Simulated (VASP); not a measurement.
# LaS in VASP: further runs

Runs on LaS. Level: PBEsol. Tasks: single point, relaxation of shape and atoms at fixed volume.

Program: VASP 6.6.1. These are calculated values, not measurements. Logs are shortened: lines on timing, memory, paths and dates and some standing lists are left out, and cuts for length are marked.

## Step 1: The cell of the first run

It takes space group P6_3/mmc (No. 194, hexagonal). The conventional cell has a = 4.009 Å, b = 4.009 Å, c = 6.930 Å, α = 90.00°, β = 90.00°, γ = 120.00°. Within 3.8 Å of La (site symmetry -6m2) lie 6 S at 2.89 Å. Within 3.8 Å of S (site symmetry -3m) lie 6 La at 2.89 Å and 2 S at 3.46 Å.

## Step 2: Single point, PBEsol (24.11 Å³/atom)

INCAR

```
SYSTEM = LaS
PREC = Accurate
ENCUT = 520
EDIFF = 1E-6
ISMEAR = 0
SIGMA = 0.05
LREAL = .FALSE.
LASPH = .TRUE.
NELM = 80
ALGO = Normal
ISIF = 2
LWAVE = .FALSE.
LCHARG = .FALSE.
GGA = PS
NBANDS = 25
```

KPOINTS

```
Automatic mesh
0
G
  8 8 6
  0 0 0
```

POSCAR

```
LaS
1.0
    4.0087499514      0.0000000000      0.0000000000
   -2.0043749757      3.4716792954      0.0000000000
    0.0000000000      0.0000000000      6.9297480966
La S
2 2
Direct
    0.3333333333      0.6666666667      0.2500000000
    0.6666666667      0.3333333333      0.7500000000
    0.0000000000      0.0000000000      0.0000000000
    0.0000000000      0.0000000000      0.5000000000
```

Potentials or basis: VASP PAW PBE potentials, release 64 (La, S).

Started as:

```bash
$ cat potpaw_PBE.64/La/POTCAR potpaw_PBE.64/S/POTCAR > POTCAR
$ mpirun -np 1 vasp_std > vasp.out
```

OUTCAR:

```text
SYSTEM = LaS
   PREC = Accurate
   ENCUT = 520
   EDIFF = 1E-6
   ISMEAR = 0
   LREAL = .FALSE.
   LASPH = .TRUE.
   NELM = 80
   ISIF = 2
   GGA = PS

 ion  position               nearest neighbor table
   1  0.333  0.667  0.250-   3 2.89   4 2.89   3 2.89   4 2.89   3 2.89   4 2.89
   2  0.667  0.333  0.750-   3 2.89   4 2.89   3 2.89   4 2.89   3 2.89   4 2.89
   3  0.000  0.000  0.000-   1 2.89   2 2.89   2 2.89   1 2.89   2 2.89   1 2.89
   4  0.000  0.000  0.500-   1 2.89   2 2.89   2 2.89   1 2.89   2 2.89   1 2.89

  LATTYP: Found a hexagonal cell.
 ALAT       =     4.0087499514
 C/A-ratio  =     1.7286556110

  Lattice vectors:

 A1 = (   4.0087499514,   0.0000000000,   0.0000000000)
 A2 = (  -2.0043749757,   3.4716792954,   0.0000000000)
 A3 = (   0.0000000000,   0.0000000000,   6.9297480966)

Analysis of symmetry for initial positions (statically):
=====================================================================
 Subroutine PRICEL returns:
 Original cell was already a primitive cell.

 Routine SETGRP: Setting up the symmetry group for a
 hexagonal supercell.

 Subroutine GETGRP returns: Found 24 space group operations
 (whereof 12 operations were pure point group operations)
 out of a pool of 24 trial point group operations.

The static configuration has the point symmetry D_3d.
 The point group associated with its full space group is D_6h.

Analysis of symmetry for dynamics (positions and initial velocities):
=====================================================================
 Subroutine PRICEL returns:
 Original cell was already a primitive cell.

 Routine SETGRP: Setting up the symmetry group for a
 hexagonal supercell.

 Subroutine GETGRP returns: Found 24 space group operations
 (whereof 12 operations were pure point group operations)
 out of a pool of 24 trial point group operations.

The dynamic configuration has the point symmetry D_3d.
 The point group associated with its full space group is D_6h.

 Subroutine INISYM returns: Found 24 space group operations
 (whereof 12 operations are pure point group operations),
 and found     1 'primitive' translations

----------------------------------------------------------------------------------------

                                     Primitive cell

[... 86 lines left out ...]
   ISTART =      0    job   : 0-new  1-cont  2-samecut
   ICHARG =      2    charge: 1-file 2-atom 10-const
   ISPIN  =      1    spin polarized calculation?
   LNONCOLLINEAR =      F non collinear calculations
   LSORBIT =      F    spin-orbit coupling
   LASPH  =      T    aspherical Exc in radial PAW
   ENCUT  =  520.0 eV  38.22 Ry    6.18 a.u.   7.45  7.45 12.88*2*pi/ulx,y,z
   NELM   =     80;   NELMIN=  2; NELMDL= -5     # of ELM steps
   EDIFF  = 0.1E-05   stopping-criterion for ELM
   LREAL  =      F    real-space projection
   EDIFFG = 0.1E-04   stopping-criterion for IOM
   NSW    =      0    number of steps for IOM
   IBRION =     -1    ionic relax: 0-MD 1-quasi-New 2-CG
   NFREE  =      0    steps in history (QN), initial steepest desc. (CG)
   ISIF   =      2    stress and relaxation
   ISYM   =      2    0-nonsym 1-usesym 2-fastsym
   POTIM  = 0.5000    time-step for ionic-motion
   TEBEG  =    0.0;   TEEND  =   0.0 temperature during run
   PSTRESS=    0.0 pullay stress
   NELECT =      34.0000    total number of electrons
   NUPDOWN=      -1.0000    fix difference up-down
   EMIN   =  10.00;   EMAX   =-10.00  energy-range for DOS
   EFERMI =   0.00;   METHOD = LEGACY
   ISMEAR =     0;   SIGMA  =   0.05  broadening in eV -4-tet -1-fermi 0-gaus
   EFERMI_NEDOS =   21; number of points for ismear=-14 and -15
   IALGO  =     38    algorithm
   IMIX   =      4    mixing-type and parameters
     AMIX     =   0.40;   BMIX     =  1.00
     AMIX_MAG =   1.60;   BMIX_MAG =  1.00
  volume/ion in A,a.u.               =      24.11       162.71
  Fermi-wavevector in a.u.,A,eV,Ry     =   1.156500  2.185469 18.197700  1.337493
  Thomas-Fermi vector in A             =   2.293120
   LORBIT       =      0    0 simple, 1 ext, 2 COOP (PROOUT), +10 PAW based schemes
   GGA     = PS    functional components
   LHFCALC =     F    Hartree Fock is set to
   AEXX    =    0.0000 exact exchange contribution
   IVDW    =     0    specifies the selected vdW correction
   LEPSILON=     F    determine dielectric tensor
   LRPA    =     F    only Hartree local field effects (RPA)
 non-spin polarized calculation
 Gauss-broadening in eV      SIGMA  =   0.05
  energy-cutoff  :      520.00
  volume of cell :       96.44
 maximum number of plane-waves:      2626
 NGX is ok and might be reduce to    30
   NGX = 15   NGY = 15   NGZ = 25

 number of electron      34.0000007 magnetization

 Free energy of the ion-electron system (eV)
  ---------------------------------------------------
  ext. energy  EPLUGINS =         0.00000000
  ---------------------------------------------------
  free energy    TOTEN  =       -28.11563040 eV

  energy without entropy =      -28.11246549  energy(sigma->0) =      -28.11404795

 E-fermi :   9.0928     XC(G=0): -10.4237

 val. band max:        9.0541028438   @ k =   0.3750   0.1250   0.5000
 cond. band min:       9.0975985136   @ k =   0.3750   0.2500   0.3333
 fundamental gap:      0.0434956698
 Fermi energy:         9.0928466313

 k-point     1 :       0.0000    0.0000    0.0000
  band No.  band energies     occupation
      1     -23.7783      2.00000
      2     -23.7012      2.00000
      3      -8.7122      2.00000
      4      -7.3495      2.00000
      5      -7.2631      2.00000
      6      -7.2631      2.00000
[... 661 lines left out ...]
     24      11.1446      0.00000
     25      11.1852      0.00000

 [... further k-points ...]
[... 5 lines left out ...]
  --------------------------------------------------------------------------------------
  -------------------------------------------------------------------------------------
  Total        1.0525465      1.0525465      0.9732726      0.0000000      0.0000000      0.0000000
  in kB       17.4858135     17.4858135     16.1688480      0.0000000      0.0000000      0.0000000
  external PRESSURE =      17.0468250 kB  Pullay stress =       0.0000000 kB

 VOLUME and BASIS-vectors are now :
 -----------------------------------------------------------------------------
  energy-cutoff  :      520.00
  volume of cell :       96.44
      direct lattice vectors                 reciprocal lattice vectors
     4.008749951  0.000000000  0.000000000     0.249454322  0.144022520  0.000000000
    -2.004374976  3.471679295  0.000000000     0.000000000  0.288045040  0.000000000
     0.000000000  0.000000000  6.929748097     0.000000000  0.000000000  0.144305390

 POSITION                                       TOTAL-FORCE (eV/Angst)
 -----------------------------------------------------------------------------------
     -0.00000      2.31445      1.73244        -0.000000      0.000000      0.000000
      2.00437      1.15723      5.19731         0.000000     -0.000000      0.000000
      0.00000      0.00000      0.00000         0.000000      0.000000      0.000000
      0.00000      0.00000      3.46487         0.000000      0.000000      0.000000
 -----------------------------------------------------------------------------------
    total drift:                               -0.000000      0.000000     -0.000000

  FREE ENERGIE OF THE ION-ELECTRON SYSTEM (eV)
  ---------------------------------------------------
  free  energy   TOTEN  =       -28.1156304006 eV

  energy  without entropy=      -28.1124654932  energy(sigma->0) =      -28.11404795
```

Run time: 61 s. Hardware: 1 thread of Intel Xeon 6975P-C (Granite Rapids), shared host; peak memory 0.26 GiB.

Results:

* Free energy: -28.1156 eV
* Pressure: 1.7 GPa
* Band gap on the k mesh: zero (bands 17 and 18 overlap by 1.14 eV)

Caveat: the PAW data sets were made with another functional, which shifts forces and pressure a little; spin-orbit coupling is left out, which moves the levels of the heavy elements.

## Step 3: Single point, PBEsol (25.09 Å³/atom)

This run uses another cell than the first one, of 25.09 Å³/atom.

INCAR

```
ALGO = Normal
EDIFF = 1E-7
ENCUT = 520
GGA = PS
ISIF = 2
ISMEAR = 0
LASPH = True
LCHARG = True
LELF = True
LREAL = False
LVHAR = True
LWAVE = False
NBANDS = 25
NELM = 60
PREC = Accurate
SIGMA = 0.05
```

KPOINTS

```
k-points
0
Gamma
  8 8 6
```

POSCAR

```
LaS
1.0
    4.0678278939      0.0000000000      0.0000000000
   -2.0339139470      3.5228422943      0.0000000000
    0.0000000000      0.0000000000      7.0046161192
La S
2 2
Direct
    0.3333333333      0.6666666667      0.2500000000
    0.6666666667      0.3333333333      0.7500000000
    0.0000000000      0.0000000000      0.0000000000
    0.0000000000      0.0000000000      0.5000000000
```

Potentials or basis: VASP PAW PBE potentials, release 64 (La, S).

Started as:

```bash
$ cat potpaw_PBE.64/La/POTCAR potpaw_PBE.64/S/POTCAR > POTCAR
$ mpirun -np 1 vasp_std > vasp.out
```

It took 68 s on 1 thread of Intel Xeon 6975P-C (Granite Rapids), shared host; peak memory 0.27 GiB.

The run converged. Its results:

```yaml
Free_energy: -28.1153 eV
Pressure: -1.7 GPa
Band_gap_on_the_k_mesh: zero (bands 17 and 18 overlap by 1.06 eV)
```

Stress tensor (GPa, compression positive):
```
-1.67  0.00  0.00
 0.00 -1.67  0.00
 0.00  0.00 -1.79
```

Levels at points of the mesh, in eV from the Fermi level:
| k point | band 13 | band 14 | band 15 | band 16 | band 17 | band 18 | band 19 | band 20 | band 21 | band 22 |
| --- | --- | --- | --- | --- | --- | --- | --- | --- | --- | --- |
| (0.00, 0.00, 0.00) | -3.97 | -3.72 | -3.72 | -2.42 | -0.39 | 0.51 | 0.51 | 0.51 | 0.72 | 1.00 |
| (0.50, 0.00, 0.00) | -4.40 | -4.34 | -3.23 | -2.77 | -1.35 | 0.72 | 1.48 | 1.50 | 1.63 | 1.79 |
| (0.00, 0.00, 0.50) | -3.90 | -3.90 | -3.90 | -3.90 | 0.89 | 0.89 | 1.22 | 1.22 | 1.29 | 1.29 |
| (0.50, 0.00, 0.50) | -4.33 | -4.33 | -3.92 | -3.92 | -0.12 | -0.12 | 1.65 | 1.65 | 1.69 | 1.69 |

Caveat: the PAW data sets were made with another functional, which shifts forces and pressure a little; spin-orbit coupling is left out, which moves the levels of the heavy elements.

[end of part 1 of 2]
